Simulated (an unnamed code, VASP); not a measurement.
# Two plane-wave programs on GaF

```xyz
2
Lattice="0.0000 2.5770 2.5770 2.5770 0.0000 2.5770 2.5770 2.5770 0.0000" Properties=species:S:1:pos:R:3 pbc="T T T"
Ga    1.2885    1.2885    1.2885
F     0.0000    0.0000    0.0000
```

The cell was built by a generator and needn't be a form met in nature.

Alike in both runs: task relaxation of cell and atoms; functional BLYP; k mesh 9 × 9 × 9; occupations fermi-dirac, width 0.05 eV; no spin polarisation.

```csv
,VASP,unnamed code
version,VASP 6.6.1,unnamed code
potentials or method,"VASP PAW PBE potentials, release 64 (Ga_d, F)",unnamed-code PAW
plane-wave cutoff (eV),600,420
valence electrons in the cell,20,20
```

The unnamed code gave:

```
gap on the k mesh at the Fermi level, each at its own relaxed structure (eV) : 2.76
relaxed volume (Å³/atom)                                                     : 24.29
relaxed cell length with the largest relative difference (Å)                 : 4.096
energy change over the relaxation (meV/atom)                                 : -292
```

Q: What did VASP give for the same quantities?

A: gap on the k mesh at the Fermi level, each at its own relaxed structure (eV): 2.69; relaxed volume (Å³/atom): 23.84; relaxed cell length with the largest relative difference (Å): 4.070; energy change over the relaxation (meV/atom): -286.

Caveats: the volume moved by over 15 %; the PAW data sets were made with another functional, which shifts forces and pressure a little (VASP); an odd mesh through Γ misses points on the zone boundary, where band edges often lie (VASP); odd divisions of the mesh miss points on the zone boundary, where band edges often lie, so the gap on the mesh can be too wide (unnamed code); the plane-wave basis is chosen anew once the cell has moved, so the energies of steps on either side of that aren't comparable (unnamed code); the pressure holds a Pulay correction of +0.3 GPa for the finite cutoff (unnamed code); the PAW data sets come from PBE, with cores solved anew for the run's functional, which leaves a small shift of forces and pressure (unnamed code). As with any semilocal functional, this BLYP gap is likely too small.

How long it took:

- unnamed code: 12 s of wall time on 2 threads of an Arm Neoverse V2, started by `dft run input.yaml --threads 2 --pin off --max-ram 5632MiB --backend cpu --events-out ev --progress --plain --runs-dir out`.

Each run was timed once on a host shared with other jobs, which can slow it. The unnamed code's time covers its whole relaxation, of 11 steps. The unnamed code was a development build. These times show the scale of the cost.
